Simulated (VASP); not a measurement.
Computed with LDA (Ceperley-Alder, Perdew-Zunger), VASP's LDA PAW potentials (set 64) (plane waves; VASP).

A VASP calculation is set up with these files.

**KPOINTS**
```
Regular mesh
0
G
 13 13 13
0 0 0
```

**POSCAR**
```
HgS
1
    0.0000000000     2.9236350000     2.9236350000
    2.9236350000     0.0000000000     2.9236350000
    2.9236350000     2.9236350000     0.0000000000
Hg S
1 1
Direct
  0.0000000000   0.0000000000   0.0000000000
  0.2500000000   0.2500000000   0.2500000000
```

**INCAR**
```
SYSTEM = HgS
PREC = Accurate
ENCUT = 300
EDIFF = 1E-6
NELM = 100
ALGO = Normal
LREAL = .FALSE.
LASPH = .TRUE.
ISMEAR = -1
SIGMA = 0.05
LMAXMIX = 6
LWAVE = .FALSE.
LCHARG = .FALSE.
ISIF = 2
```

POTCAR, in this order: Hg S (LDA.64 set). Program: vasp_std.

The resulting files:

### OSZICAR
```
       N       E                     dE             d eps       ncg     rms          rms(c)
DAV:   1     0.760444931267E+02    0.76044E+02   -0.66917E+03  2328   0.805E+02
DAV:   2    -0.368987500209E+01   -0.79734E+02   -0.76392E+02  2669   0.236E+02
DAV:   3    -0.638181016253E+01   -0.26919E+01   -0.26847E+01  2539   0.442E+01
DAV:   4    -0.640067292816E+01   -0.18863E-01   -0.18860E-01  2549   0.376E+00
DAV:   5    -0.640092878679E+01   -0.25586E-03   -0.25586E-03  2534   0.424E-01    0.112E+01
DAV:   6    -0.599532429925E+01    0.40560E+00   -0.85052E-01  3251   0.146E+01    0.835E+00
DAV:   7    -0.597784558151E+01    0.17479E-01   -0.15554E-01  2249   0.336E+00    0.351E+00
DAV:   8    -0.597273190738E+01    0.51137E-02   -0.20564E-02  2344   0.206E+00    0.261E-01
DAV:   9    -0.597234863869E+01    0.38327E-03   -0.24546E-03  2529   0.848E-01    0.783E-02
DAV:  10    -0.597232885626E+01    0.19782E-04   -0.17288E-04  2399   0.158E-01    0.596E-02
DAV:  11    -0.597232961130E+01   -0.75505E-06   -0.10072E-05  2614   0.252E-02    0.632E-02
DAV:  12    -0.597232934238E+01    0.26892E-06   -0.38042E-06  2279   0.123E-02
   1 F= -.59723293E+01 E0= -.59722156E+01  d E =-.227496E-03
```

File OUTCAR:
```
------------------------ aborting loop because EDIFF is reached ----------------------------------------
  FORCE on cell =-STRESS in cart. coord.  units (eV):
  Direction    XX          YY          ZZ          XY          YZ          ZX
  --------------------------------------------------------------------------------------
  Total       -0.2868099     -0.2868099     -0.2868099     -0.0000000     -0.0000000     -0.0000000
  in kB       -9.1940165     -9.1940165     -9.1940165     -0.0000000     -0.0000000     -0.0000000
  external PRESSURE =      -9.1940165 kB  Pullay stress =       0.0000000 kB
  volume of cell :       49.98
      direct lattice vectors                 reciprocal lattice vectors
     0.000000000  2.923635000  2.923635000    -0.171019980  0.171019980  0.171019980
     2.923635000  0.000000000  2.923635000     0.171019980 -0.171019980  0.171019980
     2.923635000  2.923635000  0.000000000     0.171019980  0.171019980 -0.171019980
  FREE ENERGIE OF THE ION-ELECTRON SYSTEM (eV)
  ---------------------------------------------------
  free  energy   TOTEN  =        -5.9723293424 eV

  energy  without entropy=       -5.9721018461  energy(sigma->0) =       -5.97221559
```
(Selected blocks of OUTCAR.)

The structure comes from a computed database's HgS entry; how it stands against other phases isn't given here. The cell was not relaxed at this level. The run is one of a series of settings (GGA removed, POTCAR Hg S (LDA.64 set) against the base run), some of them coarse on purpose.
